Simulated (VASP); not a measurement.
These are PBEsol GGA, VASP's PBE PAW potentials (set 64) (plane waves; VASP 6.6.1) values and carry that method's errors.

VASP input:

**INCAR**
```
SYSTEM=Mg2Ge
PREC=Accurate; ENCUT=400; LREAL=.FALSE.
LASPH=.TRUE.
EDIFF=1E-6; NELM=100; ALGO=Normal
LMAXMIX=4
ISMEAR=0; SIGMA=0.05
GGA=PS
IBRION=2; NSW=60; ISIF=3
EDIFFG=-0.02
LWAVE=.FALSE.; LCHARG=.FALSE.
```

### KPOINTS
```
kpoints
0
gamma
 6 6 6
0 0 0
```

### POSCAR
```
Mg2Ge
1
   -0.0000000000     3.1778672954     3.1778672954
    3.1778672954     0.0000000000     3.1778672954
    3.1778672954     3.1778672954    -0.0000000000
Mg Ge
2 1
Direct
  0.2500000000   0.2500000000   0.2500000000
  0.7500000000   0.7500000000   0.7500000000
  1.0000000000   1.0000000000   1.0000000000
```

POTCAR, in this order: Mg Ge_d (PBE.64 set). Program: vasp_std.

Output

OUTCAR:
```
 ion  position               nearest neighbor table
   1  0.250  0.250  0.250-   3 2.75   3 2.75   3 2.75   3 2.75   2 3.18   2 3.18   2 3.18   2 3.18
                             2 3.18   2 3.18
   2  0.750  0.750  0.750-   3 2.75   3 2.75   3 2.75   3 2.75   1 3.18   1 3.18   1 3.18   1 3.18
                             1 3.18   1 3.18
   3  0.000  0.000  0.000-   2 2.75   2 2.75   1 2.75   1 2.75   2 2.75   1 2.75   2 2.75   1 2.75
  LATTYP: Found a face centered cubic cell.
 ALAT       =     6.3557345908
 Subroutine PRICEL returns:
 Original cell was already a primitive cell.
 Subroutine GETGRP returns: Found 48 space group operations
The static configuration has the point symmetry O_h .
The dynamic configuration has the point symmetry O_h .
 Subroutine INISYM returns: Found 48 space group operations
 Subroutine IBZKPT returns following result:
 Found     16 irreducible k-points:

 Following reciprocal coordinates:
            Coordinates               Weight
  0.000000  0.000000  0.000000      1.000000
  0.166667  0.000000  0.000000      8.000000
  0.333333  0.000000  0.000000      8.000000
  0.500000  0.000000  0.000000      4.000000
  0.166667  0.166667  0.000000      6.000000
  0.333333  0.166667  0.000000     24.000000
...
```

File OSZICAR:
```
       N       E                     dE             d eps       ncg     rms          rms(c)
DAV:   1     0.740415606845E+02    0.74042E+02   -0.82698E+03   441   0.203E+03
DAV:   2    -0.190589010397E+00   -0.74232E+02   -0.72043E+02   451   0.402E+02
DAV:   3    -0.950417297553E+01   -0.93136E+01   -0.91692E+01   486   0.968E+01
DAV:   4    -0.975268329565E+01   -0.24851E+00   -0.24845E+00   496   0.166E+01
DAV:   5    -0.975805001909E+01   -0.53667E-02   -0.53666E-02   497   0.265E+00    0.334E+00
DAV:   6    -0.931825395459E+01    0.43980E+00   -0.58077E-01   516   0.384E+00    0.172E+00
DAV:   7    -0.922140612820E+01    0.96848E-01   -0.30035E-01   491   0.391E+00    0.511E-01
DAV:   8    -0.922008735637E+01    0.13188E-02   -0.19167E-02   511   0.222E+00    0.114E-01
DAV:   9    -0.921979022543E+01    0.29713E-03   -0.15167E-03   476   0.716E-01    0.288E-02
DAV:  10    -0.921977859937E+01    0.11626E-04   -0.12978E-04   481   0.838E-02    0.936E-03
DAV:  11    -0.921977940612E+01   -0.80675E-06   -0.10306E-05   461   0.360E-02    0.499E-03
DAV:  12    -0.921977919274E+01    0.21338E-06   -0.28549E-06   486   0.185E-02
   1 F= -.92197792E+01 E0= -.92195390E+01  d E =-.921978E+01
```

File OUTCAR:
```
------------------------ aborting loop because EDIFF is reached ----------------------------------------
  FORCE on cell =-STRESS in cart. coord.  units (eV):
  Direction    XX          YY          ZZ          XY          YZ          ZX
  --------------------------------------------------------------------------------------
  Total       -0.0327375     -0.0327375     -0.0327375     -0.0000000      0.0000000      0.0000000
  in kB       -0.8171831     -0.8171831     -0.8171831     -0.0000000      0.0000000      0.0000000
  external PRESSURE =      -0.8171831 kB  Pullay stress =       0.0000000 kB
  volume of cell :       64.19
      direct lattice vectors                 reciprocal lattice vectors
     0.000000000  3.177867295  3.177867295    -0.157338225  0.157338225  0.157338225
     3.177867295  0.000000000  3.177867295     0.157338225 -0.157338225  0.157338225
     3.177867295  3.177867295  0.000000000     0.157338225  0.157338225 -0.157338225
  FREE ENERGIE OF THE ION-ELECTRON SYSTEM (eV)
  ---------------------------------------------------
  free  energy   TOTEN  =        -9.2197791927 eV

  energy  without entropy=       -9.2192987540  energy(sigma->0) =       -9.21953897

 reached required accuracy - stopping structural energy minimisation
```
(Selected blocks of OUTCAR.)

The compound is Mg2Ge in the antifluorite structure. It was relaxed first. The start is the result of an earlier pass.
